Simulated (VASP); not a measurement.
Calculation: PBE GGA, VASP's PBE PAW potentials (set 64) (plane waves; VASP).

VASP ran on this input.

### KPOINTS
```
Automatic mesh
0
Gamma
1 1 1
0 0 0
```

### POSCAR
```
Al35N35O
1
    4.6932676572    -8.1289780179     0.0000000000
    4.6932676572     8.1289780179     0.0000000000
    0.0000000000     0.0000000000    10.0192026156
Al N O
35 35 1
Direct
  0.2233250000   0.1180130000   0.2537070000
  0.1111110000   0.2222220000   0.0000000000
  0.2237040000   0.1152220000   0.7512020000
  0.1116240000   0.2201250000   0.5047580000
  0.2222220000   0.4444440000   0.2500000000
  0.1111110000   0.5555560000   0.0000000000
  0.2222220000   0.4444440000   0.7500000000
  0.1111110000   0.5555560000   0.5000000000
  0.2222220000   0.7777780000   0.2500000000
  0.1111110000   0.8888890000   0.0000000000
  0.2222220000   0.7777780000   0.7500000000
  0.1111110000   0.8888890000   0.5000000000
  0.5540720000   0.1084440000   0.2532410000
  0.4444440000   0.2222220000   0.0000000000
  0.5548210000   0.1117090000   0.7532020000
  0.5564810000   0.4491650000   0.2479780000
  0.4444440000   0.5555560000   0.0000000000
  0.5605410000   0.4461640000   0.7515750000
  0.4481260000   0.5621030000   0.4959400000
  0.5555560000   0.7777780000   0.2500000000
  0.4444440000   0.8888890000   0.0000000000
  0.5555560000   0.7777780000   0.7500000000
  0.4444440000   0.8888890000   0.5000000000
  0.8888890000   0.1111110000   0.2500000000
  0.7777780000   0.2222220000   0.0000000000
  0.8888890000   0.1111110000   0.7500000000
  0.7766330000   0.2240490000   0.5043290000
  0.8888890000   0.4444440000   0.2500000000
  0.7777780000   0.5555560000   0.0000000000
  0.8888890000   0.4444440000   0.7500000000
  0.7779360000   0.5582310000   0.5036490000
  0.8888890000   0.7777780000   0.2500000000
  0.7777780000   0.8888890000   0.0000000000
  0.8888890000   0.7777780000   0.7500000000
  0.7777780000   0.8888890000   0.5000000000
  0.2220810000   0.1097610000   0.4412280000
  0.1111110000   0.2222220000   0.1910000000
  0.2222220000   0.1111110000   0.9410000000
  0.1111110000   0.2222220000   0.6910000000
  0.2222220000   0.4444440000   0.4410000000
  0.1111110000   0.5555560000   0.1910000000
  0.2222220000   0.4444440000   0.9410000000
  0.1111110000   0.5555560000   0.6910000000
  0.2222220000   0.7777780000   0.4410000000
  0.1111110000   0.8888890000   0.1910000000
  0.2222220000   0.7777780000   0.9410000000
  0.1111110000   0.8888890000   0.6910000000
  0.5577280000   0.1160140000   0.4446770000
  0.4425120000   0.2177970000   0.1907570000
  0.5555560000   0.1111110000   0.9410000000
  0.4402600000   0.2195200000   0.6916250000
  0.4444440000   0.5555560000   0.1910000000
  0.5555560000   0.4444440000   0.9410000000
  0.4444440000   0.5555560000   0.6910000000
  0.5555560000   0.7777780000   0.4410000000
  0.4444440000   0.8888890000   0.1910000000
  0.5555560000   0.7777780000   0.9410000000
  0.4444440000   0.8888890000   0.6910000000
  0.8888890000   0.1111110000   0.4410000000
  0.7777780000   0.2222220000   0.1910000000
  0.8888890000   0.1111110000   0.9410000000
  0.7777780000   0.2222220000   0.6910000000
  0.8888890000   0.4444440000   0.4410000000
  0.7777780000   0.5555560000   0.1910000000
  0.8888890000   0.4444440000   0.9410000000
  0.7777780000   0.5555560000   0.6910000000
  0.8888890000   0.7777780000   0.4410000000
  0.7777780000   0.8888890000   0.1910000000
  0.8888890000   0.7777780000   0.9410000000
  0.7777780000   0.8888890000   0.6910000000
  0.5586360000   0.4475500000   0.4459910000
```

### INCAR
```
SYSTEM = Al35N35O
PREC = Normal
ENCUT = 400
EDIFF = 1E-5
NELM = 100
ALGO = Fast
LREAL = Auto
LASPH = .TRUE.
ISMEAR = 0
SIGMA = 0.05
GGA = PE
LWAVE = .TRUE.
LCHARG = .FALSE.
NELMIN = 4
ISYM = 0
NELECT = 285.0
ISPIN = 2
NUPDOWN = 1
MAGMOM = 71*0.0141
LORBIT = 10
IBRION = 2
ISIF = 2
NSW = 70
EDIFFG = -0.03
```

POTCAR, in this order: Al N O (PBE.64 set). Program: vasp_gam.

The resulting files:

OSZICAR:
```
...
   6 F= -.52791681E+03 E0= -.52791681E+03  d E =-.181105E+00  mag=     1.0000
       N       E                     dE             d eps       ncg     rms          rms(c)
DAV:   1    -0.527917404823E+03   -0.59623E-03   -0.95305E-01   816   0.233E+00    0.247E-01
RMM:   2    -0.527918867272E+03   -0.14624E-02   -0.16788E-02   720   0.291E-01    0.123E-01
RMM:   3    -0.527919170974E+03   -0.30370E-03   -0.16627E-03   720   0.107E-01    0.706E-02
RMM:   4    -0.527919169496E+03    0.14770E-05   -0.42502E-04   720   0.464E-02    0.328E-02
RMM:   5    -0.527919179653E+03   -0.10157E-04   -0.11085E-04   692   0.225E-02    0.162E-02
RMM:   6    -0.527919184007E+03   -0.43534E-05   -0.21634E-05   471   0.104E-02
   7 F= -.52791918E+03 E0= -.52791918E+03  d E =-.183481E+00  mag=     1.0000
       N       E                     dE             d eps       ncg     rms          rms(c)
DAV:   1    -0.527947320982E+03   -0.28141E-01   -0.35365E+01   720   0.149E+01    0.132E+00
RMM:   2    -0.527988524497E+03   -0.41204E-01   -0.58311E-01   720   0.176E+00    0.692E-01
RMM:   3    -0.527990814940E+03   -0.22904E-02   -0.58872E-02   720   0.628E-01    0.415E-01
RMM:   4    -0.527989218839E+03    0.15961E-02   -0.20645E-02   720   0.311E-01    0.181E-01
RMM:   5    -0.527989755504E+03   -0.53667E-03   -0.36995E-03   752   0.137E-01    0.906E-02
RMM:   6    -0.527989837555E+03   -0.82051E-04   -0.65915E-04   748   0.592E-02    0.525E-02
RMM:   7    -0.527989865772E+03   -0.28217E-04   -0.17866E-04   727   0.309E-02    0.206E-02
RMM:   8    -0.527989869698E+03   -0.39257E-05   -0.43618E-05   531   0.143E-02
   8 F= -.52798987E+03 E0= -.52798987E+03  d E =-.706857E-01  mag=     1.0000
       N       E                     dE             d eps       ncg     rms          rms(c)
DAV:   1    -0.527989957021E+03   -0.91249E-04   -0.85217E-02   864   0.736E-01    0.660E-02
RMM:   2    -0.527990050301E+03   -0.93281E-04   -0.14101E-03   720   0.865E-02    0.351E-02
RMM:   3    -0.527990057827E+03   -0.75254E-05   -0.14186E-04   720   0.313E-02    0.215E-02
RMM:   4    -0.527990054057E+03    0.37694E-05   -0.48792E-05   625   0.152E-02
   9 F= -.52799005E+03 E0= -.52799005E+03  d E =-.708701E-01  mag=     1.0000
       N       E                     dE             d eps       ncg     rms          rms(c)
DAV:   1    -0.528003708335E+03   -0.13651E-01   -0.70957E+00   736   0.666E+00    0.564E-01
RMM:   2    -0.528012507259E+03   -0.87989E-02   -0.11888E-01   720   0.801E-01    0.321E-01
RMM:   3    -0.528013590228E+03   -0.10830E-02   -0.13380E-02   721   0.294E-01    0.204E-01
RMM:   4    -0.528013006763E+03    0.58347E-03   -0.48822E-03   720   0.151E-01    0.874E-02
RMM:   5    -0.528013167512E+03   -0.16075E-03   -0.10756E-03   754   0.693E-02    0.442E-02
RMM:   6    -0.528013180583E+03   -0.13072E-04   -0.20035E-04   758   0.305E-02    0.283E-02
RMM:   7    -0.528013189206E+03   -0.86231E-05   -0.53978E-05   570   0.160E-02
  10 F= -.52801319E+03 E0= -.52801319E+03  d E =-.231351E-01  mag=     1.0000
       N       E                     dE             d eps       ncg     rms          rms(c)
DAV:   1    -0.528013209479E+03   -0.28896E-04   -0.10493E-02   848   0.256E-01    0.224E-02
RMM:   2    -0.528013222447E+03   -0.12968E-04   -0.16934E-04   716   0.301E-02    0.126E-02
RMM:   3    -0.528013224795E+03   -0.23477E-05   -0.22567E-05   475   0.118E-02    0.834E-03
RMM:   4    -0.528013224688E+03    0.10699E-06   -0.65924E-06   432   0.572E-03
  11 F= -.52801322E+03 E0= -.52801322E+03  d E =-.231706E-01  mag=     1.0000
       N       E                     dE             d eps       ncg     rms          rms(c)
DAV:   1    -0.528018396518E+03   -0.51717E-02   -0.34653E+00   744   0.472E+00    0.366E-01
RMM:   2    -0.528022596559E+03   -0.42000E-02   -0.56993E-02   720   0.553E-01    0.197E-01
RMM:   3    -0.528023111984E+03   -0.51543E-03   -0.64545E-03   720   0.204E-01    0.125E-01
RMM:   4    -0.528022912058E+03    0.19993E-03   -0.21276E-03   724   0.994E-02    0.576E-02
RMM:   5    -0.528022989708E+03   -0.77650E-04   -0.44737E-04   756   0.467E-02    0.269E-02
RMM:   6    -0.528022999330E+03   -0.96225E-05   -0.79006E-05   629   0.198E-02
  12 F= -.52802300E+03 E0= -.52802300E+03  d E =-.977464E-02  mag=     1.0000
       N       E                     dE             d eps       ncg     rms          rms(c)
DAV:   1    -0.528023095943E+03   -0.10624E-03   -0.12744E-01   832   0.905E-01    0.704E-02
RMM:   2    -0.528023256460E+03   -0.16052E-03   -0.21270E-03   720   0.107E-01    0.386E-02
RMM:   3    -0.528023274288E+03   -0.17828E-04   -0.24904E-04   720   0.400E-02    0.249E-02
RMM:   4    -0.528023268774E+03    0.55141E-05   -0.84170E-05   677   0.199E-02
  13 F= -.52802327E+03 E0= -.52802327E+03  d E =-.100441E-01  mag=     1.0000
       N       E                     dE             d eps       ncg     rms          rms(c)
DAV:   1    -0.528025454445E+03   -0.21802E-02   -0.14292E+00   728   0.299E+00    0.260E-01
RMM:   2    -0.528027250256E+03   -0.17958E-02   -0.23628E-02   720   0.355E-01    0.136E-01
RMM:   3    -0.528027792859E+03   -0.54260E-03   -0.29119E-03   725   0.139E-01    0.852E-02
RMM:   4    -0.528027752846E+03    0.40013E-04   -0.81222E-04   720   0.631E-02    0.373E-02
RMM:   5    -0.528027786162E+03   -0.33316E-04   -0.21126E-04   747   0.300E-02    0.183E-02
RMM:   6    -0.528027790634E+03   -0.44723E-05   -0.33325E-05   507   0.132E-02
  14 F= -.52802779E+03 E0= -.52802779E+03  d E =-.452186E-02  mag=     1.0000
       N       E                     dE             d eps       ncg     rms          rms(c)
DAV:   1    -0.528027843955E+03   -0.57793E-04   -0.16607E-01   736   0.102E+00    0.890E-02
RMM:   2    -0.528028059679E+03   -0.21572E-03   -0.27734E-03   720   0.122E-01    0.468E-02
RMM:   3    -0.528028118391E+03   -0.58712E-04   -0.34678E-04   724   0.482E-02    0.294E-02
RMM:   4    -0.528028115617E+03    0.27734E-05   -0.98619E-05   681   0.221E-02
  15 F= -.52802812E+03 E0= -.52802812E+03  d E =-.484684E-02  mag=     1.0000
       N       E                     dE             d eps       ncg     rms          rms(c)
DAV:   1    -0.528028806744E+03   -0.68835E-03   -0.85661E-01   744   0.232E+00    0.200E-01
RMM:   2    -0.528029785870E+03   -0.97913E-03   -0.14223E-02   720   0.276E-01    0.104E-01
RMM:   3    -0.528030048677E+03   -0.26281E-03   -0.17564E-03   722   0.109E-01    0.654E-02
RMM:   4    -0.528030016201E+03    0.32476E-04   -0.54023E-04   721   0.505E-02    0.297E-02
RMM:   5    -0.528030039451E+03   -0.23250E-04   -0.13572E-04   715   0.245E-02    0.147E-02
RMM:   6    -0.528030042087E+03   -0.26362E-05   -0.20859E-05   466   0.105E-02
  16 F= -.52803004E+03 E0= -.52803004E+03  d E =-.192647E-02  mag=     1.0000
       N       E                     dE             d eps       ncg     rms          rms(c)
DAV:   1    -0.528030043270E+03   -0.38186E-05   -0.93286E-06   560   0.741E-03    0.330E-03
RMM:   2    -0.528030043335E+03   -0.65622E-07   -0.17108E-06   411   0.325E-03    0.232E-03
RMM:   3    -0.528030043346E+03   -0.10190E-07   -0.26872E-07   203   0.163E-03    0.140E-03
RMM:   4    -0.528030043365E+03   -0.19896E-07   -0.16213E-07   151   0.156E-03
  17 F= -.52803004E+03 E0= -.52803004E+03  d E =-.192775E-02  mag=     1.0000
       N       E                     dE             d eps       ncg     rms          rms(c)
DAV:   1    -0.528030249259E+03   -0.20591E-03   -0.35028E-01   752   0.151E+00    0.117E-01
RMM:   2    -0.528030636497E+03   -0.38724E-03   -0.60517E-03   720   0.181E-01    0.640E-02
RMM:   3    -0.528030701006E+03   -0.64508E-04   -0.72087E-04   721   0.699E-02    0.408E-02
RMM:   4    -0.528030677978E+03    0.23028E-04   -0.23767E-04   722   0.339E-02    0.193E-02
RMM:   5    -0.528030691972E+03   -0.13995E-04   -0.52984E-05   550   0.167E-02    0.919E-03
RMM:   6    -0.528030693184E+03   -0.12121E-05   -0.10658E-05   445   0.680E-03
  18 F= -.52803069E+03 E0= -.52803069E+03  d E =-.649819E-03  mag=     1.0000
```

### OUTCAR
```
------------------------ aborting loop because EDIFF is reached ----------------------------------------
  FORCE on cell =-STRESS in cart. coord.  units (eV):
  Direction    XX          YY          ZZ          XY          YZ          ZX
  --------------------------------------------------------------------------------------
  Total      -15.3587187    -16.8611448    -28.1344800      1.4909417     -0.5005171     -0.8474639
  in kB      -32.1877886    -35.3364740    -58.9623859      3.1246171     -1.0489508     -1.7760589
  external PRESSURE =     -42.1622162 kB  Pullay stress =       0.0000000 kB
  volume of cell :      764.49
      direct lattice vectors                 reciprocal lattice vectors
     4.693267657 -8.128978018  0.000000000     0.106535582 -0.061508347  0.000000000
     4.693267657  8.128978018  0.000000000     0.106535582  0.061508347  0.000000000
     0.000000000  0.000000000 10.019202616     0.000000000  0.000000000  0.099808342
  FREE ENERGIE OF THE ION-ELECTRON SYSTEM (eV)
  ---------------------------------------------------
  free  energy   TOTEN  =      -528.0306931842 eV

  energy  without entropy=     -528.0306931842  energy(sigma->0) =     -528.03069318

 total charge

# of ion       s       p       d       tot
------------------------------------------
    1        0.361   0.436   0.000   0.796
    2        0.361   0.433   0.000   0.794
    3        0.361   0.439   0.000   0.800
    4        0.366   0.442   0.000   0.807
    5        0.359   0.432   0.000   0.791
    6        0.359   0.430   0.000   0.790
    7        0.359   0.429   0.000   0.788
    8        0.360   0.426   0.000   0.786
    9        0.359   0.430   0.000   0.789
   10        0.360   0.433   0.000   0.794
   11        0.360   0.433   0.000   0.793
   12        0.365   0.443   0.000   0.808
   13        0.361   0.436   0.000   0.796
   14        0.356   0.424   0.000   0.780
   15        0.361   0.439   0.000   0.800
   16        0.355   0.425   0.000   0.780
   17        0.360   0.433   0.000   0.793
   18        0.363   0.441   0.000   0.804
   19        0.357   0.426   0.000   0.783
   20        0.359   0.430   0.000   0.789
   21        0.360   0.433   0.000   0.794
   22        0.360   0.430   0.000   0.789
   23        0.365   0.443   0.000   0.808
   24        0.359   0.429   0.000   0.788
   25        0.361   0.434   0.000   0.794
   26        0.360   0.433   0.000   0.793
   27        0.366   0.442   0.000   0.808
   28        0.359   0.432   0.000   0.791
   29        0.360   0.433   0.000   0.793
   30        0.359   0.429   0.000   0.788
   31        0.357   0.426   0.000   0.783
   32        0.359   0.430   0.000   0.789
   33        0.358   0.429   0.000   0.788
   34        0.360   0.430   0.000   0.789
   35        0.358   0.428   0.000   0.786
   36        1.268   2.423   0.000   3.692
   37        1.230   2.589   0.000   3.819
   38        1.232   2.579   0.000   3.811
   39        1.229   2.594   0.000   3.823
   40        1.229   2.586   0.000   3.815
   41        1.228   2.591   0.000   3.819
   42        1.228   2.590   0.000   3.818
   43        1.228   2.584   0.000   3.813
   44        1.229   2.594   0.000   3.823
   45        1.230   2.588   0.000   3.818
   46        1.229   2.593   0.000   3.822
   47        1.229   2.594   0.000   3.822
   48        1.268   2.423   0.000   3.692
   49        1.227   2.584   0.000   3.812
   50        1.232   2.579   0.000   3.811
   51        1.267   2.433   0.000   3.699
   52        1.228   2.591   0.000   3.819
   53        1.232   2.582   0.000   3.814
   54        1.228   2.589   0.000   3.817
   55        1.233   2.579   0.000   3.812
   56        1.230   2.588   0.000   3.818
   57        1.228   2.590   0.000   3.818
   58        1.229   2.594   0.000   3.822
   59        1.235   2.570   0.000   3.805
   60        1.230   2.590   0.000   3.819
   61        1.228   2.592   0.000   3.820
   62        1.229   2.594   0.000   3.823
   63        1.229   2.586   0.000   3.815
   64        1.228   2.591   0.000   3.820
   65        1.228   2.590   0.000   3.818
   66        1.228   2.589   0.000   3.817
   67        1.233   2.579   0.000   3.812
   68        1.228   2.590   0.000   3.818
   69        1.228   2.590   0.000   3.818
   70        1.228   2.589   0.000   3.817
   71        1.571   3.605   0.000   5.176
--------------------------------------------------
tot         57.317 108.832   0.000 166.149

 magnetization (x)

# of ion       s       p       d       tot
------------------------------------------
    1       -0.002  -0.003   0.000  -0.005
    2       -0.000  -0.000   0.000  -0.000
    3        0.002   0.003   0.000   0.005
    4       -0.002  -0.002   0.000  -0.004
    5       -0.000  -0.000   0.000  -0.000
    6        0.000   0.000   0.000   0.000
    7       -0.000   0.000   0.000   0.000
    8        0.000   0.001   0.000   0.001
    9       -0.000   0.000   0.000   0.000
   10       -0.000  -0.000   0.000  -0.000
...
```
(Selected blocks of OUTCAR.)

File CONTCAR:
```
Al35N35O
   1.00000000000000
     4.6932676571999998   -8.1289780178999997    0.0000000000000000
     4.6932676571999998    8.1289780178999997    0.0000000000000000
     0.0000000000000000    0.0000000000000000   10.0192026155999994
  Al              N               O
    35    35     1
Direct
     0.2225161802116919    0.1118899607366997    0.2456136912415336
     0.1106545955733709    0.2233288629399222    0.9993880900422821
     0.2162184141135182    0.1075852670135422    0.7518677682669984
     0.1108473348936035    0.2260357190649151    0.5027161149171678
     0.2221252088867064    0.4447628072780564    0.2491162790029912
     0.1110825965832414    0.5555274275459420    0.0003199614555141
     0.2229664663340175    0.4449141575131978    0.7502873203181780
     0.1109840044933880    0.5553652919641766    0.4996343348181828
     0.2222771819980190    0.7780563241557387    0.2493362817599284
     0.1103201777314675    0.8875047611237614    0.9994306574077626
     0.2215738689417383    0.7766045822570983    0.7513436774663772
     0.1103225255689970    0.8842546441942003    0.5028229419591860
     0.5559252751107056    0.1119628662688624    0.2456693639690712
     0.4447042127424945    0.2228747086361055    0.9996842527442558
     0.5579796058712024    0.1075559649358773    0.7518831255885363
     0.5569325106292622    0.4472390415671449    0.2484965003342568
     0.4440781085159614    0.5565882675703389    0.0012367954217124
     0.5576215401404445    0.4486581630731711    0.7530918732492327
     0.4449913592183747    0.5578562876486497    0.4996777449595757
     0.5562062923959505    0.7797164290135811    0.2497485164720621
     0.4437639192745947    0.8875514545166803    0.9994519319254590
     0.5562882607817058    0.7772551409045476    0.7500180538450087
     0.4404967972514747    0.8842638123947861    0.5028263257196163
     0.8892401694273637    0.1120107245029718    0.2488906214145104
     0.7792632558190894    0.2233782851198505    0.9993721682130011
     0.8887231889231826    0.1108925544095689    0.7506759427953313
     0.7817421183408098    0.2260421108356079    0.5027147927920007
     0.8891740650221731    0.4447349708752088    0.2491053648783955
     0.7790759880790606    0.5565611270245472    0.0012511319054663
     0.8885948706695398    0.4449131945847370    0.7502798238674415
     0.7794575315379653    0.5578781592745201    0.4996092790742324
     0.8900494380056055    0.7797376904553145    0.2497410514031342
     0.7777804277447443    0.8890178893229261    0.0001801707811746
     0.8876209332165292    0.7772772276383838    0.7500260629476051
     0.7786698549512481    0.8908000266191813    0.4997659430468812
     0.1933586769376238    0.0963645786536880    0.4336810829989075
     0.1112636207840322    0.2234214627811589    0.1899823447618330
     0.2213987735713430    0.1107955853037395    0.9438228283262415
     0.1111061838215434    0.2226781596052001    0.6923007239509713
     0.2246147775983918    0.4450883352162537    0.4412385780202859
     0.1111537184983112    0.5557652359755298    0.1917845137961957
     0.2229448942253548    0.4453207030508017    0.9411254254420445
     0.1108273583164206    0.5550256336650429    0.6909159766107915
     0.2217233211188583    0.7768539731086480    0.4414374564132364
     0.1115718654071077    0.8889693987593243    0.1901090691816563
     0.2219484433124843    0.7772973341748239    0.9416729736418715
     0.1103471972528705    0.8873004831520472    0.6925636244534095
     0.5695850134055943    0.0964540691692642    0.4336972150473578
     0.4459021014413259    0.2252919724303143    0.1938064223757896
     0.5559735237078054    0.1108276967299709    0.9438292416779134
     0.4437342901230129    0.2208268521954985    0.7204859955342414
     0.4445989471092255    0.5564451851971517    0.1926239184255824
     0.5564035418925189    0.4462099071505666    0.9442942410427355
     0.4455565030735267    0.5546791108900381    0.6891720670138295
     0.5560407719003494    0.7790526443838236    0.4413169138624265
     0.4438634593463284    0.8889087687248348    0.1901719034651939
     0.5555527447838986    0.7774702591608550    0.9410544921982215
     0.4435229947636530    0.8872451398298090    0.6925755937859051
     0.8896766110511858    0.1128556629800998    0.4407666455332114
     0.7786180624170576    0.2233924330811102    0.1899461898132045
     0.8889116861022405    0.1112677055805031    0.9412092546658297
     0.7781320603563382    0.2226591707878361    0.6923151132882731
     0.8870898806921926    0.4451285328091434    0.4412492384208431
     0.7784406742880805    0.5564814801835866    0.1925998109302439
     0.8890074178337122    0.4453514870389737    0.9411164007951983
     0.7757982506576117    0.5547063044356484    0.6891683117575700
     0.8895621705730606    0.7790444899946973    0.4413112699576189
     0.7781481460391093    0.8897408044356374    0.1916340126606204
     0.8884380702427377    0.7774241682690736    0.9410399959373859
     0.7780453705896769    0.8894539134711640    0.6910307800924638
     0.5709055977661566    0.4752524546443159    0.4325354181169196
```

At this cut-off the stress carries a Pulay error, which pulls relaxed volumes low. The cell is charged, with a uniform compensating background. The supercell is sampled at Γ alone, which is coarse: total energies, pressure and levels can be off, energies of defects by several tenths of an eV.

The cell is a supercell with a defect, built from AlN (wurtzite): O_N-vac_Al, charge +1. NUPDOWN holds the total moment at 1 μB. The three N atoms next to the vacancy carry moments of 0.47, 0.47 and -0.42 μB, so one is opposed to the other two. The state with all three parallel was not tried in this run and may lie lower, so this energy and geometry belong to the low-spin state, not necessarily to the ground state.
